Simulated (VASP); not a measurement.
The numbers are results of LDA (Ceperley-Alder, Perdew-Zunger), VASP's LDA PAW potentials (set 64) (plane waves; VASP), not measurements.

VASP ran on this input.

File POSCAR:
```
Rb2NiO2
1
   -2.0774400000     2.0774400000     6.5492450000
    2.0774400000    -2.0774400000     6.5492450000
    2.0774400000     2.0774400000    -6.5492450000
Rb Ni O
2 1 2
Direct
  0.3548310000   0.3471230000   0.0032770000
  0.6586260000   0.6464340000   0.0074010000
 -0.0101920000  -0.0017630000  -0.0125840000
  0.8712000000   0.8681030000   0.0001160000
  0.1255350000   0.1401020000   0.0017900000
```

INCAR:
```
ALGO  =  Normal
EDIFF  =  1E-6
ENCUT  =  400
ISIF  =  2
ISMEAR  =  -1
ISPIN  =  2
LASPH  =  T
LCHARG  =  F
LMAXMIX  =  4
LORBIT  =  11
LREAL  =  F
LWAVE  =  F
NELM  =  100
PREC  =  Accurate
SIGMA  =  0.02
SYSTEM  =  Rb2NiO2
```

File KPOINTS:
```
Automatic mesh
0
Gamma
5 5 5
0 0 0
```

POTCAR, in this order: Rb_sv Ni O (LDA.64 set). Program: vasp_std. The INCAR's line for the spin-polarised start is left out here.

What VASP printed:

File OUTCAR:
```
 ion  position               nearest neighbor table
   1  0.355  0.347  0.003-   5 2.85   4 2.94   4 2.94   4 2.96   4 2.96   3 3.50   3 3.50   3 3.58
                             3 3.58   2 3.92   2 3.93   2 3.93   2 3.95   2 3.95   2 5.70   2 5.71
   2  0.659  0.646  0.007-   5 2.87   4 2.89   5 2.93   5 2.96   5 3.02   3 3.47   3 3.48   3 3.57
                             3 3.57   1 3.92   1 3.93   1 3.93   1 3.95   1 3.95   1 5.70   1 5.71
   3  0.990  0.998  0.987-   4 1.71   5 1.72   2 3.47   2 3.48   1 3.50   1 3.50   2 3.57   2 3.57
                             1 3.58   1 3.58
   4  0.871  0.868  0.000-   3 1.71   2 2.89   1 2.94   1 2.94   1 2.96   1 2.96
   5  0.126  0.140  0.002-   3 1.72   1 2.85   2 2.87   2 2.93   2 2.96   2 3.02
  LATTYP: Found a body centered tetragonal cell.
 ALAT       =     4.1548800000
 C/A-ratio  =     3.1525555491
 Subroutine PRICEL returns:
 Original cell was already a primitive cell.
 Subroutine GETGRP returns: Found  1 space group operations
The static configuration has the point symmetry C_1 .
The dynamic configuration has the point symmetry C_1 .
The overall configuration has the point symmetry C_1 .
 Subroutine INISYM returns: Found  1 space group operations
 Subroutine IBZKPT returns following result:
 Found     63 irreducible k-points:

 Following reciprocal coordinates:
            Coordinates               Weight
  0.000000  0.000000  0.000000      1.000000
  0.200000  0.000000  0.000000      2.000000
  0.000000  0.200000  0.000000      2.000000
  0.000000  0.200000 -0.200000      2.000000
  0.200000  0.000000 -0.200000      2.000000
  0.400000  0.000000 -0.000000      2.000000
  0.000000  0.400000 -0.000000      2.000000
  0.000000  0.400000 -0.400000      2.000000
  0.400000  0.000000 -0.400000      2.000000
  0.200000  0.200000  0.000000      2.000000
  0.000000  0.400000 -0.200000      2.000000
  0.200000  0.200000 -0.400000      2.000000
  0.400000  0.000000 -0.200000      2.000000
  0.400000  0.200000 -0.000000      2.000000
 -0.000000 -0.400000 -0.200000      2.000000
  0.200000  0.400000  0.400000      2.000000
 -0.400000 -0.000000 -0.400000      2.000000
 -0.400000 -0.200000 -0.400000      2.000000
  0.000000  0.400000  0.400000      2.000000
 -0.200000 -0.400000  0.000000      2.000000
  0.400000  0.000000  0.200000      2.000000
 -0.400000  0.200000  0.000000      2.000000
  0.000000 -0.200000 -0.200000      2.000000
  0.200000 -0.400000  0.200000      2.000000
 -0.200000 -0.000000  0.400000      2.000000
  0.400000 -0.200000 -0.200000      2.000000
  0.000000  0.200000 -0.400000      2.000000
 -0.200000  0.400000 -0.000000      2.000000
  0.200000  0.000000  0.200000      2.000000
 -0.200000  0.200000  0.000000      2.000000
  0.000000  0.000000 -0.200000      2.000000
  0.400000  0.400000 -0.000000      2.000000
  0.000000 -0.200000 -0.400000      2.000000
  0.400000  0.400000  0.200000      2.000000
 -0.200000  0.000000 -0.400000      2.000000
 -0.400000  0.400000  0.000000      2.000000
  0.000000  0.000000 -0.400000      2.000000
  0.200000  0.200000  0.200000      2.000000
 -0.200000 -0.400000 -0.200000      2.000000
  0.200000  0.200000  0.400000      2.000000
   k-points           NKPTS =     63   k-points in BZ     NKDIM =     63   number of bands    NBANDS=     25
   number of dos      NEDOS =    301   number of ions     NIONS =      5
   total plane-waves  NPLWV = 110592
   dimension x,y,z NGX =    48 NGY =   48 NGZ =   48
   dimension x,y,z NGXF=    96 NGYF=   96 NGZF=   96
   ions per type =               2   1   2
   PREC   = accura    normal or accurate (medium, high low for compatibility)
   ISTART =      0    job   : 0-new  1-cont  2-samecut
   ICHARG =      2    charge: 1-file 2-atom 10-const
   ISPIN  =      2    spin polarized calculation?
   LNONCOLLINEAR =      F non collinear calculations
...
```

### OSZICAR
```
       N       E                     dE             d eps       ncg     rms          rms(c)
DAV:   1     0.298810690500E+03    0.29881E+03   -0.16141E+04  6308   0.124E+03
DAV:   2     0.264161719515E+01   -0.29617E+03   -0.28730E+03  7570   0.319E+02
DAV:   3    -0.319508226057E+02   -0.34592E+02   -0.34227E+02  9113   0.116E+02
DAV:   4    -0.332669377815E+02   -0.13161E+01   -0.13140E+01  9114   0.212E+01
DAV:   5    -0.333211044214E+02   -0.54167E-01   -0.54158E-01  9387   0.348E+00    0.247E+01
DAV:   6    -0.358185666892E+02   -0.24975E+01   -0.12600E+02  7891   0.120E+02    0.400E+01
DAV:   7    -0.255505380280E+02    0.10268E+02   -0.26737E+01  7757   0.917E+01    0.844E+00
DAV:   8    -0.256769317404E+02   -0.12639E+00   -0.64384E+00  9244   0.276E+01    0.587E+00
DAV:   9    -0.255546407317E+02    0.12229E+00   -0.78793E-01  9232   0.104E+01    0.228E+00
DAV:  10    -0.255333765803E+02    0.21264E-01   -0.12975E-01  8833   0.292E+00    0.966E-01
DAV:  11    -0.255294631388E+02    0.39134E-02   -0.23125E-02  9665   0.181E+00    0.365E-01
DAV:  12    -0.255294860053E+02   -0.22866E-04   -0.53137E-03  7382   0.516E-01    0.170E-01
DAV:  13    -0.255295365263E+02   -0.50521E-04   -0.88742E-04  7951   0.357E-01    0.845E-02
DAV:  14    -0.255295970385E+02   -0.60512E-04   -0.27797E-04  7192   0.979E-02    0.409E-02
DAV:  15    -0.255295977576E+02   -0.71917E-06   -0.39806E-05  9452   0.571E-02    0.186E-02
DAV:  16    -0.255296022169E+02   -0.44593E-05   -0.13927E-05  6889   0.307E-02    0.870E-03
DAV:  17    -0.255296025585E+02   -0.34161E-06   -0.28139E-06  6369   0.148E-02
   1 F= -.25529603E+02 E0= -.25529603E+02  d E =-.185345E-09  mag=     2.0002
```

**OUTCAR**
```
------------------------ aborting loop because EDIFF is reached ----------------------------------------
  FORCE on cell =-STRESS in cart. coord.  units (eV):
  Direction    XX          YY          ZZ          XY          YZ          ZX
  --------------------------------------------------------------------------------------
  Total       -2.8632437     -2.8786296     -7.1261586     -0.0247475      0.0199264     -0.0427586
  in kB      -40.5752021    -40.7932363   -100.9852297     -0.3506988      0.2823779     -0.6059344
  external PRESSURE =     -60.7845560 kB  Pullay stress =       0.0000000 kB
  volume of cell :      113.06
      direct lattice vectors                 reciprocal lattice vectors
    -2.077440000  2.077440000  6.549245000     0.000000000  0.240680838  0.076344678
     2.077440000 -2.077440000  6.549245000     0.240680838  0.000000000  0.076344678
     2.077440000  2.077440000 -6.549245000     0.240680838  0.240680838  0.000000000
 POSITION                                       TOTAL-FORCE (eV/Angst)
 -----------------------------------------------------------------------------------
     -0.00921      0.02282      4.57581         0.003247     -0.044844     -0.041666
     -0.00995      0.04070      8.49869         0.025338     -0.092626      0.087262
      2.06881      2.03379      6.55336         0.097754      0.234088      0.203724
     -0.00619      0.00667     11.39036        -0.029925     -0.077424      1.120509
      0.03398     -0.02654      1.72800        -0.096414     -0.019194     -1.369829
 -----------------------------------------------------------------------------------
    total drift:                               -0.000352      0.000122     -0.001042
  FREE ENERGIE OF THE ION-ELECTRON SYSTEM (eV)
  ---------------------------------------------------
  free  energy   TOTEN  =       -25.5296025585 eV

  energy  without entropy=      -25.5296025583  energy(sigma->0) =      -25.52960256

 total charge

# of ion       s       p       d       tot
------------------------------------------
    1        1.942   5.335   0.034   7.310
    2        1.942   5.334   0.034   7.310
    3        0.607   0.565   8.221   9.393
    4        1.583   3.350   0.000   4.932
    5        1.582   3.349   0.000   4.931
--------------------------------------------------
tot          7.656  17.932   8.288  33.876

 magnetization (x)

# of ion       s       p       d       tot
------------------------------------------
    1       -0.000   0.003   0.001   0.003
    2       -0.000   0.002   0.001   0.003
    3       -0.008  -0.010   1.189   1.171
    4        0.004   0.336   0.000   0.340
    5        0.004   0.332   0.000   0.336
--------------------------------------------------
tot         -0.000   0.663   1.190   1.853
```
(Selected blocks of OUTCAR.)

At this cut-off the stress carries a Pulay error, which pulls relaxed volumes low. The run has a spin-polarised start. Other spin orders were not tried in this run.

The structure comes from a computed database's Rb2NiO2 entry; how it stands against other phases isn't given here. The cell was not relaxed at this level, atoms are displaced from their ideal sites. The k-mesh is coarse (spacing up to 0.43 per Å, 2π included), so the numbers may not be converged in it.
